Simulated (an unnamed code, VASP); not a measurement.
## One calculation of AlBSb2, two programs

INCAR

```
SYSTEM = AlBSb2
  PREC = Accurate
  ENCUT = 520
  EDIFF = 1E-6
  ISMEAR = 0
  SIGMA = 0.01
  LREAL = .FALSE.
  LASPH = .TRUE.
  NELM = 60
  ALGO = Normal
  ISIF = 2
  LWAVE = .FALSE.
  LCHARG = .TRUE.
  GGA = PE
  LELF = .TRUE.
  LVHAR = .TRUE.
  NBANDS = 26
```

File KPOINTS:

```
regular mesh
0
G
  6 6 6
  0 0 0
```

Contents of POSCAR:

```
AlBSb2
1.0
   -2.8489946556      2.8489946556      5.4859987486
    2.8489946556     -2.8489946556      5.4859987486
    2.8489946556      2.8489946556     -5.4859987486
B Sb Al
2 4 2
Direct
    0.0000000000      0.0000000000      0.0000000000
    0.7500000000      0.2500000000      0.5000000000
    0.3750000000      0.3228987427      0.4478987427
    0.0728987427      0.6250000000     -0.0521012573
    0.8750000000      0.9271012573      0.5521012573
    0.6771012573      0.1250000000      0.0521012573
    0.5000000000      0.5000000000      0.0000000000
    0.2500000000      0.7500000000      0.5000000000
```

Input for the unnamed code:

```yaml
crystal:
  lattice:
    - [-2.8489946556, 2.8489946556, 5.4859987486]
    - [2.8489946556, -2.8489946556, 5.4859987486]
    - [2.8489946556, 2.8489946556, -5.4859987486]
  atoms:
    - { symbol: B, position: [0.0, 0.0, 0.0] }
    - { symbol: Sb, position: [0.375, 0.3228987427, 0.4478987427] }
    - { symbol: B, position: [0.75, 0.25, 0.5] }
    - { symbol: Sb, position: [0.0728987427, 0.625, -0.0521012573] }
    - { symbol: Al, position: [0.5, 0.5, 0.0] }
    - { symbol: Sb, position: [0.875, 0.9271012573, 0.5521012573] }
    - { symbol: Al, position: [0.25, 0.75, 0.5] }
    - { symbol: Sb, position: [0.6771012573, 0.125, 0.0521012573] }
kpoints:
  mp_grid: { grid: [6, 6, 6] }
hamiltonian:
  xc: pbe
scf:
  occupations: { method: fixed }
  n_extra_bands: 6
output:
  forces: true
  stress: true
  eigenvalues: true
```

Alike in both runs: task single point; functional PBE; k mesh 6 × 6 × 6; no spin polarisation.

|  | VASP | unnamed code |
| --- | --- | --- |
| version | VASP 6.6.1 | unnamed code |
| potentials or method | VASP PAW PBE potentials, release 64 (B, Sb, Al) | plane waves, PAW |
| plane-wave cutoff (eV) | 520 | 420 |
| occupations | gaussian, width 0.01 eV | fixed |
| valence electrons in the cell | 32 | 72 |

The unnamed code gave:

| Item | Value |
| --- | --- |
| gap on the k mesh at the Fermi level (eV) | 0.57 |
| pressure (GPa) | 4.8 |
| largest component of the traceless stress (GPa) | 0.18 |
| rms of the force components (eV/Å) | 0.011 |

Question: Which values does VASP return?

Answer: gap on the k mesh at the Fermi level (eV): 0.56; pressure (GPa): 5.2; largest component of the traceless stress (GPa): 0.19; rms of the force components (eV/Å): 0.008.

The two sets of potentials don't hold the same shells in valence.

Caveats: spin-orbit coupling is left out, which moves the levels of the heavy elements. A k mesh can miss the band edges.

Cost of the runs:

- unnamed code: 9.6 s of wall time on 2 threads of an Arm Neoverse V2, started by `dft run input.yaml --threads 2 --pin off --max-ram 3686MiB --backend cpu --events-out ev --progress --plain --runs-dir out`.

Each time is that of a single run on a host shared with other jobs, which can slow it. A run may also have computed things that aren't shown. The unnamed code was a development build. These times show the scale of the cost.
